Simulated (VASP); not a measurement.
A 63-atom supercell of ZnS (zinc blende) holds S vacancy in charge state +1. It is relaxed twice, with the total moment held at 1 and at 3 μB. Computed with PBE GGA, VASP's PBE PAW potentials (set 64) (plane waves; VASP). Numerical set-up: PREC = Normal, LREAL = Auto, ISYM = 0, NELECT = 569.0, EDIFF = 1E-5, 400 eV cut-off, 1×1×1 Γ-centred mesh, Gaussian smearing of 0.050 eV, potentials Zn S.

The cell is charged, with a uniform compensating background. The supercell is sampled at Γ alone, which is coarse: total energies, pressure and levels can be off, energies of defects by several tenths of an eV.

Problem. Which spin state lies lower, and by how much?

Solution. The state with 1 μB lies lower, by 2.34 eV.

The cell is a supercell with a defect, built from ZnS (zinc blende).
